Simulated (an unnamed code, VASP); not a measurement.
# Cross-check of WS2 between VASP and the unnamed code, part 2 of 2

Aim: how closely do two programs agree when they are given the same cell, functional and k mesh? Of the first pair: The structure shown is the start of the unnamed-code relaxation below; VASP solves that cell, so the two are compared at the walk's first step.

VASP 6.6.1 and the unnamed code.

So far. Step 3 (VASP: single point, r2SCAN with D3(BJ), start cell …): The run ends at a pressure of -1.95 GPa, with forces up to 0.28 eV/Å.

## 4. Differences

Known differences besides the potentials themselves: VASP keeps PBE cores, the unnamed code makes them for the functional; fixed occupations in the unnamed code, narrow Gaussian smearing in VASP; the data sets hold 52 valence electrons in the unnamed code (on its default PAW (the set named soft_2) files) and 36 in VASP; the cutoff is 500 eV in the unnamed code and 580 eV in VASP. Total energies have different zeros and are not compared.

Forces (eV/Å; atoms numbered as in POSCAR):

```csv
atom,"unnamed code x, y, z","VASP x, y, z"
S1,"0.000, 0.000, 0.218","0.000, 0.000, 0.277"
S2,"0.000, 0.000, -0.218","0.000, 0.000, -0.277"
S3,"0.000, 0.000, 0.218","0.000, 0.000, 0.277"
S4,"0.000, 0.000, -0.218","0.000, 0.000, -0.277"
W5,"0.000, 0.000, 0.000","0.000, 0.000, 0.000"
W6,"0.000, 0.000, 0.000","0.000, 0.000, 0.000"
```

The forces differ by 28 meV/Å r.m.s., which is 21.1 % of the r.m.s. force of 0.131 eV/Å (both taken over all components).

## 5. The unnamed code: relaxation, r2SCAN with D3(BJ)

This run makes the geometry at which the two programs are then compared.

The structure compared here is the end of the unnamed-code relaxation.

This is the run of step 2 again, met here at its other cell.

## 6. VASP: single point, r2SCAN with D3(BJ), cell relaxed in part, pair 2

The same cell, functional and mesh now go to VASP, with its own data sets.

Input file INCAR:

```
SYSTEM = WS2
PREC = Accurate
ENCUT = 660
EDIFF = 1E-06
NELM = 120
ISMEAR = 0
SIGMA = 0.01
LREAL = .FALSE.
ALGO = Normal
METAGGA = R2SCAN
IVDW = 12
VDW_S6 = 1
VDW_S8 = 0.78981345
VDW_A1 = 0.49484001
VDW_A2 = 5.73083694
LASPH = .TRUE.
NBANDS = 24
LORBIT = 11
LWAVE = .FALSE.
LCHARG = .FALSE.
ISIF = 2
GGA_COMPAT = .FALSE.
EFERMI = MIDGAP
LMIXTAU = .TRUE.
KPAR = 2
```

Input file POSCAR:

```
WS2
1.0
    3.1700000000      0.0000000000      0.0000000000
   -1.5850000000      2.7453005300      0.0000000000
    0.0000000000      0.0000000000     12.3976335536
S W
4 2
Direct
    0.3333333333      0.6666666667      0.0007950684
    0.3333333333      0.6666666667      0.2524307381
    0.0000000000      0.0000000000      0.5007950684
    0.0000000000      0.0000000000      0.7524307381
    0.0000000000      0.0000000000      0.1266129032
    0.3333333333      0.6666666667      0.6266129032
```

Input file KPOINTS:

```
Automatic mesh
0
Gamma
8 8 2
0 0 0
```

Potentials, in the order of the species: S and W (PBE family, release 64).

Started as:

```bash
$ mpirun -np 2 vasp_std
```

Numbers of over 12 decimals in the logs are rounded to 6 here.

The program printed:

```text
[banner, memory and clock lines left out]
running    2 mpi-ranks, on    1 nodes
[...]
[... a notice as in an earlier step ...]

 LDA part: xc-table for (None), standard interpolation
 POSCAR, INCAR and KPOINTS ok, starting setup
[...]
entering main loop
       N       E                     dE             d eps       ncg     rms          rms(c)
DAV:   1     0.130648297330E+03    0.13065E+03   -0.19295E+04   960   0.166E+03
DAV:   2    -0.127619002190E+03   -0.25827E+03   -0.24840E+03  1280   0.329E+02
DAV:   3    -0.146686632597E+03   -0.19068E+02   -0.18883E+02  1296   0.809E+01
DAV:   4    -0.147110301616E+03   -0.42367E+00   -0.42226E+00  1312   0.137E+01
[...]
DAV:  20    -0.140328441691E+03    0.10392E-05   -0.16883E-06   784   0.134E-02    0.629E-03
DAV:  21    -0.140328442701E+03   -0.10103E-05   -0.77724E-07   680   0.789E-03    0.523E-03
DAV:  22    -0.140328442507E+03    0.19442E-06   -0.11221E-07   640   0.340E-03
   1 F= -.14152893E+03 E0= -.14152893E+03  d E =0.000000E+00
```

From OUTCAR (step 6):

```text
 Edisp (eV)   -1.20048

  Total      -0.67420    -0.67420    -0.35741     0.00000     0.00000     0.00000
  in kB     -10.01180   -10.01180    -5.30744     0.00000     0.00000     0.00000
  external pressure =       -8.44 kB  Pullay stress =        0.00 kB

 POSITION                                       TOTAL-FORCE (eV/Angst)
 -----------------------------------------------------------------------------------
     -0.00000      1.83020      0.00986         0.000000     -0.000000      0.057906
     -0.00000      1.83020      3.12954         0.000000     -0.000000     -0.057906
      0.00000      0.00000      6.20867        -0.000000      0.000000      0.057906
      0.00000      0.00000      9.32836        -0.000000      0.000000     -0.057906
      0.00000      0.00000      1.56970        -0.000000      0.000000     -0.000000
     -0.00000      1.83020      7.76852         0.000000     -0.000000     -0.000000
 -----------------------------------------------------------------------------------
    total drift:                                0.000000     -0.000000     -0.000057

  FREE ENERGIE OF THE ION-ELECTRON SYSTEM (eV)
  ---------------------------------------------------
  free  energy   TOTEN  =      -141.5289257074 eV

  energy  without entropy=     -141.5289257074  energy(sigma->0) =     -141.52892571

[... 1 part as in an earlier step ...]

[... 2 further parts left out ...]
[key lines of the parts left out:]
E-fermi :   6.7343
```

The run ends at a pressure of -0.84 GPa, with forces up to 0.058 eV/Å.

## 7. Differences

What differs besides the data sets and the points named for the pairs above, as far as they apply: the data sets hold 52 valence electrons in the unnamed code (on its default PAW (the set named soft_2) files) and 36 in VASP; the cutoff is 500 eV in the unnamed code and 660 eV in VASP; the unnamed code's pressure holds a Pulay correction, VASP's none. Total energies have different zeros and are not compared.

Both answers:

```csv
quantity,unnamed code,VASP,difference
pressure (GPa),-0.17,-0.84,+0.68
gap on the k mesh (eV),1.264,1.280,-0.016
```

Forces (eV/Å; atoms numbered as in POSCAR):

```csv
atom,"unnamed code x, y, z","VASP x, y, z"
S1,"0.000, 0.000, 0.001","0.000, 0.000, 0.058"
S2,"0.000, 0.000, -0.001","0.000, 0.000, -0.058"
S3,"0.000, 0.000, 0.001","0.000, 0.000, 0.058"
S4,"0.000, 0.000, -0.001","0.000, 0.000, -0.058"
W5,"0.000, 0.000, 0.000","0.000, 0.000, 0.000"
W6,"0.000, 0.000, 0.000","0.000, 0.000, 0.000"
```

The forces differ by 27 meV/Å r.m.s., where the r.m.s. force is 0.001 eV/Å in the unnamed code and 0.027 eV/Å in VASP: the atoms lie near their places of rest in the unnamed code, so a percentage would say little (all taken over all components). A gap on the mesh is an upper bound, since the band edges may lie between its points; neither run holds spin-orbit coupling, which can move the band edges of a compound of W.

## 8. What came out

| Quantity | Value |
| --- | --- |
| r.m.s. force difference (single point, r2SCAN with D3(BJ), start cell, pair 1) | 28 meV/Å |
| r.m.s. force difference (single point, r2SCAN with D3(BJ), cell relaxed in part, pair 2) | 27 meV/Å |
| difference in pressure (single point, r2SCAN with D3(BJ), cell relaxed in part, pair 2) | 0.68 GPa |

In words: The r.m.s. force difference is 28 meV/Å (single point, r2SCAN with D3(BJ), start cell, pair 1), beyond the 12 meV/Å picked in this series as the mark of a large difference. The data sets hold unlike numbers of valence electrons (52 in the unnamed code and 36 in VASP), so part of the differences may come from the potentials. What causes the difference of the single point, r2SCAN with D3(BJ), start cell, pair 1 pair stays open here. What causes the difference of the single point, r2SCAN with D3(BJ), cell relaxed in part, pair 2 pair stays open here. How closely two codes agree says nothing of how well the functional describes the real material.

[Lines on the potential files, build, host, timing and source positions are cut from VASP's logs without a mark.]

[Logs are printed without paths, hosts, clocks, repeated set-up lines and the standing remarks that a program may print on its own settings, such as how far it seeks lower states.]

[Hosts, paths, dates, database ids (printed as entryN), source tags and the programs' standing remarks are cut or masked in the printed files.]

[VASP runs that did not converge can be left out without a line of their own.]
